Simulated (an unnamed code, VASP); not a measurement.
# TeWSe (1T WSeTe monolayer): VASP beside the unnamed code

Wanted: the spread between two codes on one cell, functional and k mesh. Of the first pair: The structure shown is the end of the unnamed-code relaxation below.

Calculated with the unnamed code; plane waves, with VASP 6.6.1 beside it; PBE.

## Step 1: Starting point

The cell holds 3 atoms: 1 W, 1 Se and 1 Te. Cell: a = 3.395 Å, b = 3.395 Å, c = 16.350 Å, α = 90.0°, β = 90.0°, γ = 120.0°. As first built, before any earlier steps moved the atoms or strained the cell (in the runner's words): own sheet built from covalent radii; start for a relaxation. Vacuum lies along c.

## Step 2: unnamed code: relaxation, PBE

The unnamed code runs on its PAW soft_1 files.

This run makes the geometry at which the two programs are then compared.

File input.yaml:

```yaml
crystal:
  lattice:
    - [3.4031840358, 0.0, 0.0]
    - [-1.7015920179, 2.9472438287, 0.0]
    - [0.0, 0.0, 16.35]
  atoms:
    - { symbol: W, position: [0.0, 0.0, 0.5069600722] }
    - { symbol: Se, position: [0.3333333333, 0.6666666667, 0.6059472356] }
    - { symbol: Te, position: [0.6666666667, 0.3333333333, 0.3870926922] }
kpoints:
  mp_grid: { grid: [8, 8, 1] }
scf:
  occupations: { method: fermi_dirac, width: 0.05 }
  max_iter: 100
  lower_state_search: "off"
hamiltonian:
  xc: pbe
  pseudopotentials: { kind: paw, paw: { folder: soft_1 } }
relax:
  adjacent_minimum: "off"
  f_tol: 0.01
  max_steps: 60
  cell: { fix: [c, alpha, beta] }
```

Launch:

```console
> dft run input.yaml --threads 4 --pin off --max-ram 10240MiB --backend cpu --events-out ev --progress --plain --runs-dir out
```

Numbers of over 12 decimals in the logs are rounded to 6 here.

The program printed:

```text
Engine: dft, x86_64-unknown-linux-gnu
Pseudopotentials: kind: paw
Pseudopotential: W, paw, valence charge 14, recommended cutoff 420 eV (normal), soft_1/W.paw
Pseudopotential: Se, paw, valence charge 16, recommended cutoff 420 eV (normal), soft_1/Se.paw
Pseudopotential: Te, paw, valence charge 16, recommended cutoff 420 eV (normal), soft_1/Te.paw
Functional definition: PBE
  parameter kappa = 0.804
  parameter beta = 0.066725
  exchange = pbe_x(kappa = kappa, mu = beta*pi^2/3)
  correlation = pbe_c(beta = beta)
Crystal: 3 atoms, lattice volume = 163.991 Å³
Basis set: ecut = 420 eV, 3211 PW (Γ), exchange–correlation on 48×48×240 points (8 copies of the dense FFT grid, shifted against one another)
Bands: 28, of which v1, the nominal top of the filled ones, is band 23 counted from 1 (22 counted from 0)
Symmetry: 6 space group operations
Space group: P3m1 (ITA 156), of the structure as read, at distance tolerance 5.5e-5 Å
k-points: 10 of 64 (time reversal used)
Non-local potential: W, projectors of the file, l = 0: 3, l = 1: 2, l = 2: 2, l = 3: 1
Non-local potential: Se, projectors of the file, l = 0: 2, l = 1: 2, l = 2: 3, l = 3: 1
Non-local potential: Te, projectors of the file, l = 0: 2, l = 1: 2, l = 2: 2, l = 3: 1
PAW form: soft (Blöchl's): semilocal exchange-correlation on the pseudo side does not see the compensation charge
PAW one-centre angular grid: W, 590 points (default); XC on 64 Gauss nodes
PAW one-centre angular grid: Se, 590 points (default); XC on 64 Gauss nodes
PAW one-centre angular grid: Te, 590 points (default); XC on 64 Gauss nodes
Initial density: superposition of atomic densities (neutral atoms: chi_scale 0, normalization atom)
Initial wavefunctions: pseudopotential atomic-orbital guess
Functional: x = pbe(κ = 0.804, μ = 0.219515), c = pbe(β = 0.066725)
SCF iter   1: F=—  HF=-22835.677236 eV  |F-HF|=—  |Δ(HF+E_count)|=         —  Δρ=1.93e-2  dr2=2.19e0  ethr=3.10e-3  ⟨swp⟩=9.9  Hψ=1462  notcnv=0
preconditioner: auto → LDOS  [insulator: Δε(μ)=0.358 eV  Ē_g=8.174 eV  σ=0.050 eV  W_gap=0.94  n_scr=28 (ndim 8)  ℏωp=12.3 eV  f_vac=0.559  D(μ)=0.26/eV (n_scr^D=2)  ε∞_Penn≈3.3  β→1.0]
SCF iter   2: F=—  HF=-22835.788937 eV  |F-HF|=—  |Δ(HF+E_count)|=   1.12e-1  Δρ=1.67e-2  dr2=3.66e0  ethr=3.10e-3  ⟨swp⟩=4.7  Hψ=699  notcnv=0
SCF iter   3: F=—  HF=-22835.315635 eV  |F-HF|=—  |Δ(HF+E_count)|=   4.73e-1  Δρ=3.26e-3  dr2=5.87e-2  ethr=3.10e-3  ⟨swp⟩=3.6  Hψ=505  notcnv=0
SCF iter   4: F=—  HF=-22835.310654 eV  |F-HF|=—  |Δ(HF+E_count)|=   4.98e-3  Δρ=1.38e-3  dr2=1.23e-2  ethr=1.28e-4  ⟨swp⟩=2.8  Hψ=479  notcnv=0
SCF iter   5: F=—  HF=-22835.309042 eV  |F-HF|=—  |Δ(HF+E_count)|=   1.61e-3  Δρ=3.07e-4  dr2=1.20e-4  ethr=2.67e-5  ⟨swp⟩=2.0  Hψ=384  notcnv=0
SCF iter   6: F=—  HF=-22835.309062 eV  |F-HF|=—  |Δ(HF+E_count)|=   1.97e-5  Δρ=8.39e-5  dr2=2.25e-5  ethr=2.61e-7  ⟨swp⟩=3.8  Hψ=624  notcnv=0
SCF iter   7: F=—  HF=-22835.308998 eV  |F-HF|=—  |Δ(HF+E_count)|=   6.31e-5  Δρ=2.65e-5  dr2=1.03e-6  ethr=4.89e-8  ⟨swp⟩=2.9  Hψ=447  notcnv=0
SCF iter   8: F=—  HF=-22835.308999 eV  |F-HF|=—  |Δ(HF+E_count)|=   8.16e-7  Δρ=6.53e-6  dr2=1.02e-7  ethr=2.17e-10  ⟨swp⟩=6.0  Hψ=1169  notcnv=0
SCF iter   9: F=-22835.308999 eV  HF=-22835.308999 eV  |F-HF|=1.78e-9  |Δ(HF+E_count)|=   2.12e-8  Δρ=1.40e-6  dr2=6.57e-9  ethr=2.17e-10  ⟨swp⟩=5.0  Hψ=982  notcnv=0
SCF 1 converged in 9 iterations: F = -22835.308999 eV  dr2 = 6.57e-9
  greatest PAW one-centre occupation: 1.000 electrons in one spin orbital (limit 2), on the Se atom at site 1 (counted from 0), in its partial waves of l = 2
relax step   1: F+E_penalty+E_count = -22835.30899925 eV  Δ(F+E_penalty+E_count) = +0.000e0 eV  max|allowed force component| = 1.650e-1 eV/Å  Δτ_max = 0.0000 Å  P = +0.028 GPa  Ω = 163.991 Å³  fix = [c, alpha, beta]  reactions: c +0.160 GPa  (9 SCF iters, dr2 threshold 1.00e-7 eV, accepted)
[...]
relax step   2: F+E_penalty+E_count = -22835.30971972 eV  Δ(F+E_penalty+E_count) = -7.205e-4 eV  max|allowed force component| = 1.361e-1 eV/Å  Δτ_max = 0.0171 Å  P = -0.043 GPa  Ω = 162.848 Å³  energy of the carried Pulay correction = +1.168e-4 eV  fix = [c, alpha, beta]  reactions: c -0.110 GPa  (5 SCF iters, dr2 threshold 3.00e-7 eV, accepted)
[...]
relax step   3: F+E_penalty+E_count = -22835.31028885 eV  Δ(F+E_penalty+E_count) = -5.691e-4 eV  max|allowed force component| = 3.370e-3 eV/Å  Δτ_max = 0.0062 Å  P = -0.009 GPa  Ω = 163.174 Å³  energy of the carried Pulay correction = +8.347e-5 eV  fix = [c, alpha, beta]  reactions: c -0.012 GPa  (5 SCF iters, dr2 threshold 3.00e-7 eV, accepted)
[...]
relax step   4: F+E_penalty+E_count = -22835.31019629 eV  Δ(F+E_penalty+E_count) = +9.256e-5 eV  max|allowed force component| = 3.362e-3 eV/Å  Δτ_max = 0.0000 Å  P = -0.009 GPa  Ω = 163.174 Å³  fix = [c, alpha, beta]  reactions: c -0.011 GPa  stress off target by 7.85e-3 GPa on what of the cell is left free  SCF on the basis re-selected at this cell (its energy is not comparable with the rows above)  (5 SCF iters)
basis re-selected at this cell: Δ(F+E_penalty+E_count) = +9.256e-5 eV, ΔP = -0.000 GPa vs the last step (what re-selecting the basis moved, of the pressure what is left beyond the Pulay correction that the steps carried, after the strain that the cell walked since its last selection, with what the two solves' SCF thresholds leave and, on support functions, any second-order correction that the steps lacked; it is no m [...]
SCF converged after 5 iterations
Free energy (F): -22835.310196 eV
Harris-Foulkes:  -22835.310196 eV  (|F-HF|=3.64e-12)
Internal energy: -22835.306331 eV  (E = F + TS)
E sigma→0 (E₀):  -22835.308264 eV
Entropy (-TS):   -0.003865 eV (-1.288 meV/atom)
Fermi energy:    3.063158 eV
--- Per-component energies (eV) ---
  E_band       = -1197.088979
  E_kinetic    = 704.601919
  E_local      = -27701.669779  (includes V_loc(G=0)·N_el)
  E_nonlocal   = -312.944102
  E_hartree    = 13641.284916
  E_xc         = -474.651296
  E_vxc        = -422.962267  (∫ρ·V_xc dr)
  E_paw        = -15379.388676  (= ΣΔE_a)
  E_vpaw       = -746.684283  (= ΣTr[D̂ρ^β])
  E_aug_tail   = -0.000118  (compensation charges beyond the density's cutoff)
  E_ewald      = 6687.460805
  E_smearing   = -0.003865  (= −TS)
  E_closure    = 0.000000  (closes the sum)
  Σ components = -22835.310196   (vs F -22835.310196, Δ=0.00e0)
--- Forces (eV/Å), atoms counted from 1 ---
  atom   1  W     -0.00000000     0.00000000    -0.00121832
  atom   2  Se     0.00000000     0.00000000    -0.00214272
  atom   3  Te    -0.00000000     0.00000000     0.00336185
  max |Σ_I F_I| component: 8.12e-7 eV/Å
--- Stress (GPa, compression-positive) ---
       -0.007846       0.000000      -0.000000
        0.000000      -0.007846       0.000000
       -0.000000       0.000000      -0.011395
  P = ⅓ Tr σ = -0.0090 GPa (-0.090 kbar)
--- Relaxed structure (3 steps of the walk, 3 accepted, 1 SCFs on fresh bases) ---
  F+E_penalty+E_count = -22835.31019629 eV   max|allowed force component| = 3.362e-3 eV/Å   (the final SCF, on the basis selected at the relaxed cell)
  cell:  # Å, volume = 163.1739 Å³
    - [3.394698, 0.0, 0]
    - [-1.697349, 2.939894, 0]
    - [0, 0, 16.35]
  atoms:
    - { symbol: W, position: [-1.1555289792427203e-19, 0, 0.506635] }
    - { symbol: Se, position: [0.333333, 0.666667, 0.606614] }
    - { symbol: Te, position: [0.666667, 0.333333, 0.386751] }
```

The job ended after 3.9 s (4 threads of Intel Xeon Platinum 8375C at 2.90GHz (Ice Lake), shared host; peak memory 0.54 GiB).

## Step 3: VASP: single point, PBE, cell relaxed in part, pair 1

The same cell, functional, mesh and smearing now go to VASP, with its own data sets.

Lines of VASP's logs that name or quote its potential files are left out.

File INCAR:

```
SYSTEM = TeWSe
PREC = Accurate
ENCUT = 600
EDIFF = 1E-06
NELM = 120
ISMEAR = -1
SIGMA = 0.05
LREAL = .FALSE.
ALGO = Normal
GGA = PE
NBANDS = 15
LASPH = .TRUE.
LORBIT = 11
LWAVE = .FALSE.
LCHARG = .FALSE.
ISIF = 2
GGA_COMPAT = .FALSE.
EFERMI = MIDGAP
```

File POSCAR:

```
TeWSe
1.0
    3.3946976073      0.0000000000      0.0000000000
   -1.6973488036      2.9398943661      0.0000000000
    0.0000000000      0.0000000000     16.3500000000
W Se Te
1 1 1
Direct
    0.0000000000      0.0000000000      0.5066351125
    0.3333333333      0.6666666667      0.6066138538
    0.6666666667      0.3333333333      0.3867510337
```

File KPOINTS:

```
Automatic mesh
0
Gamma
8 8 1
0 0 0
```

PAW data sets: W, Se and Te (PBE family, release 64).

Launch:

```console
> mpirun -np 1 vasp_std
```

The program printed:

```text
[banner, memory and clock lines left out]
running    1 mpi-ranks, on    1 nodes
 distrk:  each k-point on    1 cores,    1 groups
 distr:  one band on    1 cores,    1 groups

 POSCAR found type information on POSCAR W SeTe
 POSCAR found :  3 types and       3 ions
 LDA part: xc-table for (Slater+PW92), standard interpolation
 POSCAR, INCAR and KPOINTS ok, starting setup
 FFT: planning ... GRIDC
 FFT: planning ... GRID_SOFT
 FFT: planning ... GRID
 WAVECAR not read
 entering main loop
       N       E                     dE             d eps       ncg     rms          rms(c)
DAV:   1     0.114740463826E+03    0.11474E+03   -0.68739E+03   300   0.102E+03
DAV:   2    -0.911264563276E+01   -0.12385E+03   -0.11395E+03   445   0.175E+02
DAV:   3    -0.205266486756E+02   -0.11414E+02   -0.11253E+02   433   0.593E+01
DAV:   4    -0.207972177490E+02   -0.27057E+00   -0.27018E+00   395   0.107E+01
DAV:   5    -0.208023509514E+02   -0.51332E-02   -0.51328E-02   483   0.131E+00    0.193E+01
DAV:   6    -0.201323315514E+02    0.67002E+00   -0.25045E+00   456   0.102E+01    0.826E+00
DAV:   7    -0.200741960515E+02    0.58135E-01   -0.20542E+00   384   0.892E+00    0.478E+00
DAV:   8    -0.198956077892E+02    0.17859E+00   -0.46526E-01   370   0.468E+00    0.759E-01
DAV:   9    -0.198966999723E+02   -0.10922E-02   -0.43834E-02   398   0.132E+00    0.317E-01
DAV:  10    -0.198954376301E+02    0.12623E-02   -0.29132E-03   413   0.356E-01    0.186E-01
DAV:  11    -0.198947636077E+02    0.67402E-03   -0.10821E-03   419   0.208E-01    0.670E-02
DAV:  12    -0.198945859853E+02    0.17762E-03   -0.28409E-04   399   0.954E-02    0.487E-02
DAV:  13    -0.198945147652E+02    0.71220E-04   -0.40409E-05   426   0.374E-02    0.420E-02
DAV:  14    -0.198944340787E+02    0.80687E-04   -0.11658E-04   370   0.510E-02    0.110E-02
DAV:  15    -0.198945079268E+02   -0.73848E-04   -0.10118E-05   363   0.185E-02    0.843E-03
DAV:  16    -0.198946167221E+02   -0.10880E-03   -0.12749E-05   385   0.173E-02    0.117E-02
DAV:  17    -0.198946443774E+02   -0.27655E-04   -0.10702E-06   354   0.635E-03    0.597E-03
DAV:  18    -0.198946968679E+02   -0.52490E-04   -0.14372E-06   315   0.677E-03    0.505E-03
DAV:  19    -0.198946997176E+02   -0.28497E-05   -0.75799E-08   325   0.183E-03    0.186E-03
DAV:  20    -0.198947087304E+02   -0.90128E-05   -0.47722E-07   291   0.303E-03    0.125E-03
DAV:  21    -0.198947093619E+02   -0.63156E-06   -0.47702E-08   339   0.131E-03
   1 F= -.19894709E+02 E0= -.19892745E+02  d E =-.392936E-02
```

From OUTCAR (step 3):

```text
ion  position               nearest neighbor table
   1  0.000  0.000  0.507-   2 2.55   2 2.55   2 2.55   3 2.77   3 2.77   3 2.77
   2  0.333  0.667  0.607-   1 2.55   1 2.55   1 2.55
   3  0.667  0.333  0.387-   1 2.77   1 2.77   1 2.77

  LATTYP: Found a hexagonal cell.
 ALAT       =     3.3946976073
 C/A-ratio  =     4.8163347347

 Subroutine GETGRP returns: Found  6 space group operations
 (whereof  6 operations were pure point group operations)

The static configuration has the point symmetry C_3v.

 Found     10 irreducible k-points:

   k-points           NKPTS =     10   k-points in BZ     NKDIM =     10   number of bands    NBANDS=     15

   dimension x,y,z NGX =    28 NGY =   28 NGZ =  140
   dimension x,y,z NGXF=    56 NGYF=   56 NGZF=  280

   ENCUT  =  600.0 eV  44.10 Ry    6.64 a.u.   6.78  6.78 32.66*2*pi/ulx,y,z

   NELECT =      18.0000    total number of electrons

 k-points in reciprocal lattice and weights: Automatic mesh
   0.00000000  0.00000000  0.00000000       0.016
   0.12500000  0.00000000  0.00000000       0.094
   0.25000000  0.00000000  0.00000000       0.094
   0.37500000  0.00000000  0.00000000       0.094
   0.50000000  0.00000000  0.00000000       0.047
   0.12500000  0.12500000  0.00000000       0.094
   0.25000000  0.12500000  0.00000000       0.188
   0.37500000  0.12500000  0.00000000       0.188
   0.25000000  0.25000000  0.00000000       0.094
   0.37500000  0.25000000  0.00000000       0.094

 average (electrostatic) potential at core
       1 -45.9577       2 -58.5002       3 -94.6714

 E-fermi :   0.4045

 k-point     1 :       0.0000    0.0000    0.0000
  band No.  band energies     occupation
    ...
      5      -2.6374      2.00000
      6      -2.6374      2.00000
      7      -0.6273      2.00000
      8      -0.1994      1.99999
      9      -0.1994      1.99999
     10       1.3868      0.00000
     11       1.3868      0.00000
     12       3.5697      0.00000
     13       4.1228      0.00000
     14       4.1228      0.00000
    ...

 k-point     2 :       0.1250    0.0000    0.0000
  band No.  band energies     occupation
    ...
      5      -2.5560      2.00000
      6      -2.2421      2.00000
      7      -1.2166      2.00000
      8      -0.5613      2.00000
      9      -0.5191      2.00000
     10       1.0359      0.00001
     11       1.6313      0.00000
     12       3.0217      0.00000
     13       3.8715      0.00000
     14       3.9475      0.00000
    ...

 k-point     3 :       0.2500    0.0000    0.0000
  band No.  band energies     occupation
    ...
      5      -3.4192      2.00000
      6      -2.5716      2.00000
      7      -2.1016      2.00000
      8      -0.9691      2.00000
      9      -0.8083      2.00000
     10       0.8605      0.00022
     11       1.6646      0.00000
     12       2.7178      0.00000
     13       3.7243      0.00000
     14       4.7101      0.00000
    ...

  Total       -0.2178885     -0.2178885     -0.2369885     -0.0000000      0.0000000      0.0000000
  in kB       -2.1394112     -2.1394112     -2.3269511     -0.0000000      0.0000000      0.0000000
  external PRESSURE =      -2.2019245 kB  Pullay stress =       0.0000000 kB

  energy-cutoff  :      600.00
  volume of cell :      163.17
      direct lattice vectors                 reciprocal lattice vectors
     3.394697607  0.000000000  0.000000000     0.294577048  0.170074138  0.000000000
    -1.697348804  2.939894366  0.000000000     0.000000000  0.340148276  0.000000000
     0.000000000  0.000000000 16.350000000     0.000000000  0.000000000  0.061162080

 POSITION                                       TOTAL-FORCE (eV/Angst)
 -----------------------------------------------------------------------------------
      0.00000      0.00000      8.28348        -0.000000     -0.000000     -0.009889
     -0.00000      1.95993      9.91814         0.000000      0.000000     -0.058533
      1.69735      0.97996      6.32338        -0.000000     -0.000000      0.068423
 -----------------------------------------------------------------------------------
    total drift:                                0.000000     -0.000000     -0.000337

  FREE ENERGIE OF THE ION-ELECTRON SYSTEM (eV)
  ---------------------------------------------------
  free  energy   TOTEN  =       -19.8947093619 eV

  energy  without entropy=      -19.8907800035  energy(sigma->0) =      -19.89274468

 total charge
# of ion       s       p       d       tot
------------------------------------------
    1        0.511   0.541   4.101   5.154
    2        1.473   2.323   0.067   3.863
    3        1.389   1.950   0.071   3.410
--------------------------------------------------
tot          3.373   4.814   4.240  12.427

[... 3 further parts left out ...]
```

This run has no spin polarisation, so a moment on W, if there is one, isn't seen. The data set W keeps the semicore shell frozen, which is cheaper and a little less accurate.

## Step 4: Comparison

Known differences besides the potentials themselves: the data sets hold 46 valence electrons in the unnamed code (on its PAW soft_1 files) and 18 in VASP; the cutoff is 420 eV in the unnamed code and 600 eV in VASP; the unnamed code's pressure holds a Pulay correction, VASP's none. Total energies have different zeros and are not compared.

Compared:

```tsv
quantity	unnamed code	VASP	difference
pressure (GPa)	-0.01	-0.22	+0.21
gap on the k mesh (eV)	0.321	0.319	+0.002
```

Forces (eV/Å; atoms numbered as in POSCAR):

```tsv
atom	unnamed code x, y, z	VASP x, y, z
W1	0.000, 0.000, -0.001	0.000, 0.000, -0.010
Se2	0.000, 0.000, -0.002	0.000, 0.000, -0.059
Te3	0.000, 0.000, 0.003	0.000, 0.000, 0.068
```

The forces differ by 29 meV/Å r.m.s., where the r.m.s. force is 0.001 eV/Å in the unnamed code and 0.030 eV/Å in VASP: the atoms lie near their places of rest in the unnamed code, so a percentage would say little (all taken over all components). A gap on the mesh is an upper bound, since the band edges may lie between its points; neither run holds spin-orbit coupling, which can move the band edges of a compound of W. Where the cell holds vacuum, a pressure given here is an average over it and none of the material.

## Step 5: unnamed code: relaxation, PBE

The two programs are compared at the cell with which this relaxation starts, whose forces are those of its first step.

The structure compared here is the start of the unnamed-code relaxation; VASP solves that cell, so the two are compared at the walk's first step.

input.yaml, the sections that differ from step 2:

```yaml
crystal:
  lattice:
    - [3.99252, 0.0, 0.0]
    - [-1.99626, 3.457624, 0.0]
    - [0.0, 0.0, 16.35]
  atoms:
    - { symbol: W, position: [0.0, 0.0, 0.50612414] }
    - { symbol: Se, position: [0.33333333, 0.66666667, 0.59936531] }
    - { symbol: Te, position: [0.66666667, 0.33333333, 0.39451055] }
kpoints:
  mp_grid: { grid: [5, 5, 1] }
relax:
  adjacent_minimum: "off"
  f_tol: 0.05
  max_steps: 40
  cell: { fix: [c, alpha, beta] }
# scf, hamiltonian: as in step 2
```

Launch:

```console
> dft run input.yaml --threads 4 --pin off --max-ram 10240MiB --backend cpu --events-out ev --progress --plain --runs-dir out
```

The program printed:

```text
[...]
Crystal: 3 atoms, lattice volume = 225.706 Å³
Basis set: ecut = 420 eV, 4423 PW (Γ), exchange–correlation on 54×54×240 points (8 copies of the dense FFT grid, shifted against one another)
Bands: 28, of which v1, the nominal top of the filled ones, is band 23 counted from 1 (22 counted from 0)
Symmetry: 6 space group operations
[...]
k-points: 5 of 25 (time reversal used)
[...]
P = ⅓ Tr σ = -0.0466 GPa (-0.466 kbar)
--- Relaxed structure (7 steps of the walk, 7 accepted, 1 SCFs on fresh bases) ---
[...]
cell:  # Å, volume = 163.9907 Å³
    - [3.403184, -4.361963467258202e-17, 0]
    - [-1.701592, 2.947244, 0]
    - [0, 0, 16.35]
  atoms:
    - { symbol: W, position: [2.5337320058082954e-19, 0, 0.506960] }
    - { symbol: Se, position: [0.333333, 0.666667, 0.605947] }
    - { symbol: Te, position: [0.666667, 0.333333, 0.387093] }
[key lines of the parts left out:]
SCF converged after 8 iterations
Free energy (F): -22835.344988 eV
Fermi energy:    2.913965 eV
```

Run time: 8.6 s. Hardware: 4 threads of Intel Xeon Platinum 8375C at 2.90GHz (Ice Lake), shared host; peak memory 0.6 GiB.

(Part 1 of 2 ends here.)

[Lines on the potential files, build, host, timing and source positions are cut from VASP's logs without a mark.]

[Logs are printed without paths, hosts, clocks, repeated set-up lines and the standing remarks that a program may print on its own settings, such as how far it seeks lower states.]

[Hosts, paths, dates, database ids (printed as entryN), source tags and the programs' standing remarks are cut or masked in the printed files.]

[VASP runs that did not converge can be left out without a line of their own.]
